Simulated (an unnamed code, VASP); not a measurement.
# LaSeI: VASP beside the unnamed code

File INCAR:

```
PREC = Accurate
ENCUT = 520
EDIFF = 1E-7
ISMEAR = 0
SIGMA = 0.02
LREAL = F
LASPH = T
NELM = 150
ALGO = Normal
ISIF = 2
LWAVE = F
LCHARG = F
MAGMOM = 0 0 0 0 0 0 0 0 0
LORBIT = 11
LSORBIT = T
GGA_COMPAT = F
LORBMOM = T
LMAXMIX = 6
LDIPOL = T
IDIPOL = 3
DIPOL = 0.5 0.5 0.500
GGA = PE
IVDW = 12
NBANDS = 37
```

KPOINTS

```
regular mesh
0
Gamma
  9 9 1
```

File POSCAR:

```
LaSeI
1.0
    4.3053149486      0.0000000000      0.0000000000
   -2.1526574743      3.7285121168      0.0000000000
    0.0000000000      0.0000000000     32.0000000000
La Se I
1 1 1
Direct
    0.0000000000      0.0000000000      0.5080474119
    0.3333333333      0.6666666667      0.5546602111
    0.3333333333      0.6666666667      0.4372923770
```

Input for the unnamed code:

```yaml
crystal:
  lattice:
    - [4.3053149486, 0.0, 0.0]
    - [-2.1526574743, 3.7285121168, 0.0]
    - [0.0, 0.0, 32.0]
  atoms:
    - { symbol: La, position: [0.0, 0.0, 0.5080474119] }
    - { symbol: Se, position: [0.3333333333, 0.6666666667, 0.5546602111] }
    - { symbol: I, position: [0.3333333333, 0.6666666667, 0.437292377] }
  periodic: [true, true, false]
basis:
  ecutwfc: 420
kpoints:
  mp_grid: { grid: [9, 9, 1] }
  band_path:
    path:
      - [0, 0, 0]
      - [0.5, 0, 0]
      - [0.3333333333333, 0.3333333333333, 0]
      - [0, 0, 0]
    npoints: 16
hamiltonian:
  xc: pbe
  dispersion: d3bj
scf:
  occupations: { method: gaussian, width: 0.02 }
output:
  forces: true
  stress: true
  eigenvalues: true
  hubbard: { sites: [{ species: La, l: f }] }
  populations: true
  write_density: true
  write_potential: true
  elf: true
  volumetric_format: npy
magnetization:
  noncollinear: true
  spin_orbit: true
```

Alike in both runs: task single point; functional PBE; dispersion D3(BJ); k mesh 9 × 9 × 1; occupations gaussian, width 0.02 eV; non-collinear spin, spin-orbit coupling.

|  | VASP | unnamed code |
| --- | --- | --- |
| version | VASP 6.6.1 | unnamed code |
| potentials or method | VASP PAW PBE potentials, release 64 (La, Se, I) | plane waves, PAW |
| plane-wave cutoff (eV) | 520 | 420 |
| valence electrons in the cell | 24 | 44 |

```tsv
	VASP	unnamed code	unnamed code less VASP
gap on the k mesh at the Fermi level (eV)	2.33	2.33	0.000
least direct gap on the mesh (eV)	2.33	2.33	0.000
rms of the force components (eV/Å)	0.003	0.004	+0.0012
net moment per atom (μB)	0.00	0.00	0.000
dispersion energy (meV/atom)	-224.9	-224.8	+0.06
```

Atom by atom the forces differ by 0.001 eV/Å (rms over components). The functional is the same, so the differences come from potentials, cutoffs and numerics. The two sets of potentials don't hold the same shells in valence. The unnamed code warned: «xc_potential_rough_in_thin_density».

How long it took:

- unnamed code: 197 s of wall time on 2 threads of an AMD EPYC 7R43 (Zen 3), started by `dft run input.yaml --threads 2 --pin off --max-ram 4096MiB --backend cpu --events-out ev --progress --plain --runs-dir out`.

Each run was timed once on a host shared with other jobs, which can slow it. A time includes anything else that the run computed. The unnamed code was a development build. These times show the scale of the cost.
